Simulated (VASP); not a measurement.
Method: PBE GGA, VASP's PBE PAW potentials (set 64) (plane waves; VASP).

A VASP calculation is set up with these files.

**KPOINTS**
```
K-points
0
G
  7 7 1
0 0 0
```

INCAR:
```
# general
SYSTEM  =  Li(111) slab
PREC    =  Normal
ENCUT   =  450
LREAL   =  .FALSE.
LASPH   =  .TRUE.

# electronic loop
EDIFF   =  1E-6
NELM    =  100
NELMIN  =  4
ALGO    =  Normal

# smearing
ISMEAR  =  1
SIGMA   =  0.1

# functional
GGA     =  PE

# output
LWAVE   =  .FALSE.
LCHARG  =  .FALSE.
LORBIT  =  11
LVHAR   =  .TRUE.

# other
LDIPOL  =  .TRUE.
IDIPOL  =  3
DIPOL   =  0.5 0.5 0.5
```

**POSCAR**
```
Li(111) slab
1
    4.8494829235     0.0000000000     0.0000000000
   -2.4247419530     4.1997760819     0.0000000000
    0.0000000000     0.0000000000    28.5968155091
Li
14
Direct
  0.6666670000   0.3333330000   0.2726059467
  0.3333330000   0.6666670000   0.3156471292
  1.0000000000   1.0000000000   0.3388756034
  0.6666670000   0.3333330000   0.3762173084
  0.3333330000   0.6666670000   0.4167196242
  1.0000000000   0.0000000000   0.4468648842
  0.6666670000   0.3333330000   0.4813634581
  0.3333330000   0.6666670000   0.5186365419
  1.0000000000   0.0000000000   0.5531351158
  0.6666670000   0.3333330000   0.5832803758
  0.3333330000   0.6666670000   0.6237826916
  1.0000000000   0.0000000000   0.6611243966
  0.6666670000   0.3333330000   0.6843528708
  0.3333330000   0.6666670000   0.7273940533
```

POTCAR, in this order: Li_sv (PBE.64 set). Program: vasp_std. Read from the step before: WAVECAR.

The run wrote:

**OSZICAR**
```
       N       E                     dE             d eps       ncg     rms          rms(c)
DAV:   1    -0.252690835740E+02   -0.25269E+02   -0.29777E-03   627   0.123E-01    0.611E-02
DAV:   2    -0.252702431956E+02   -0.11596E-02   -0.17884E-02   562   0.213E-01    0.966E-02
DAV:   3    -0.252682981002E+02    0.19451E-02   -0.65612E-03   625   0.131E-01    0.450E-03
DAV:   4    -0.252683102631E+02   -0.12163E-04   -0.30185E-05   590   0.170E-02    0.175E-03
DAV:   5    -0.252683115477E+02   -0.12846E-05   -0.23463E-06   481   0.643E-03    0.102E-03
DAV:   6    -0.252683118499E+02   -0.30212E-06   -0.34153E-07   380   0.335E-03
   1 F= -.25268312E+02 E0= -.25268750E+02  d E =0.131429E-02
```

OUTCAR:
```
------------------------ aborting loop because EDIFF is reached ----------------------------------------
  FORCE on cell =-STRESS in cart. coord.  units (eV):
  Direction    XX          YY          ZZ          XY          YZ          ZX
  --------------------------------------------------------------------------------------
  Total       -2.8962999     -2.8963008     -2.1421096      0.0000003      0.0000000      0.0000000
  in kB       -7.9673678     -7.9673703     -5.8926824      0.0000009      0.0000000      0.0000000
  external PRESSURE =      -7.2758068 kB  Pullay stress =       0.0000000 kB
  volume of cell :      582.42
      direct lattice vectors                 reciprocal lattice vectors
     4.849482924  0.000000000  0.000000000     0.206207552  0.119053990  0.000000000
    -2.424741953  4.199776082  0.000000000     0.000000000  0.238107933  0.000000000
     0.000000000  0.000000000 28.596815509     0.000000000  0.000000000  0.034968929
 POSITION                                       TOTAL-FORCE (eV/Angst)
 -----------------------------------------------------------------------------------
      2.42474      1.39992      7.79566         0.000000     -0.000000     -0.007584
     -0.00000      2.79985      9.02650        -0.000000     -0.000000     -0.005113
      0.00000      0.00000      9.69076        -0.000000      0.000000      0.027235
      2.42474      1.39992     10.75862         0.000000     -0.000000      0.007948
     -0.00000      2.79985     11.91685        -0.000000     -0.000000      0.002213
      0.00000      0.00000     12.77891        -0.000000      0.000000      0.001958
      2.42474      1.39992     13.76546         0.000000     -0.000000     -0.027573
     -0.00000      2.79985     14.83135        -0.000000      0.000000      0.027573
      0.00000      0.00000     15.81790        -0.000000     -0.000000     -0.001958
      2.42474      1.39992     16.67996         0.000000      0.000000     -0.002213
     -0.00000      2.79985     17.83820         0.000000      0.000000     -0.007948
      0.00000      0.00000     18.90605        -0.000000     -0.000000     -0.027235
      2.42474      1.39992     19.57031         0.000000      0.000000      0.005113
     -0.00000      2.79985     20.80115        -0.000000      0.000000      0.007584
 -----------------------------------------------------------------------------------
    total drift:                                0.000000      0.000000      0.000000
  FREE ENERGIE OF THE ION-ELECTRON SYSTEM (eV)
  ---------------------------------------------------
  free  energy   TOTEN  =       -25.2683118499 eV

  energy  without entropy=      -25.2696261415  energy(sigma->0) =      -25.26874995

 total charge

# of ion       s       p       d       tot
------------------------------------------
    1        2.028   0.023   0.000   2.051
    2        2.035   0.037   0.000   2.073
    3        2.030   0.040   0.000   2.070
    4        2.030   0.042   0.000   2.072
    5        2.033   0.041   0.000   2.073
    6        2.030   0.042   0.000   2.072
    7        2.032   0.041   0.000   2.073
    8        2.032   0.041   0.000   2.073
    9        2.030   0.042   0.000   2.072
   10        2.033   0.041   0.000   2.073
   11        2.030   0.042   0.000   2.072
   12        2.030   0.040   0.000   2.070
   13        2.035   0.037   0.000   2.073
   14        2.028   0.023   0.000   2.051
--------------------------------------------------
tot         28.437   0.533   0.000  28.970
```
(Selected blocks of OUTCAR.)

**OUTCAR**
```
 val. band max:       -1.0488204601   @ k =   0.0000   0.0000   0.0000

 cond. band min:      -1.0220813185   @ k =   0.2857   0.1429   0.0000


 Fermi energy:        -1.0414507736

 k-point     1 :       0.0000    0.0000    0.0000
  band No.  band energies     occupation
      1     -48.6780      2.00000
      2     -48.6780      2.00000
      3     -47.8821      2.00000
      4     -47.8821      2.00000
      5     -47.6849      2.00000
      6     -47.6849      2.00000
      7     -47.6157      2.00000
      8     -47.6153      2.00000
      9     -47.5752      2.00000
     10     -47.5716      2.00000
     11     -47.5381      2.00000
     12     -47.5306      2.00000
     13     -47.5294      2.00000
     14     -47.5263      2.00000
     15      -4.4672      2.00000
     16      -4.1590      2.00000
     17      -3.5959      2.00000
     18      -2.8247      2.00000
     19      -2.0165      2.00000
     20      -1.0488      1.12436
     21      -0.1076     -0.00000
     22       0.7513     -0.00000
     23       1.3963      0.00000
     24       1.3964      0.00000
     25       1.4398      0.00000
     26       1.4793      0.00000
     27       1.4794      0.00000
     28       1.7445      0.00000
     29       1.7445      0.00000

 k-point     2 :       0.1429   -0.0000    0.0000
  band No.  band energies     occupation
      1     -48.6780      2.00000
      2     -48.6780      2.00000
      3     -47.8821      2.00000
      4     -47.8821      2.00000
      5     -47.6850      2.00000
      6     -47.6850      2.00000
      7     -47.6154      2.00000
      8     -47.6150      2.00000
      9     -47.5752      2.00000
     10     -47.5717      2.00000
     11     -47.5378      2.00000
     12     -47.5308      2.00000
     13     -47.5294      2.00000
     14     -47.5268      2.00000
     15      -4.3384      2.00000
     16      -4.0289      2.00000
     17      -3.4673      2.00000
     18      -2.6939      2.00000
     19      -1.8828      2.00000
...
```

At this cut-off the stress carries a Pulay error, which pulls relaxed volumes low.

The cell is a thin slab with vacuum, built from Li (bcc): (111) face.
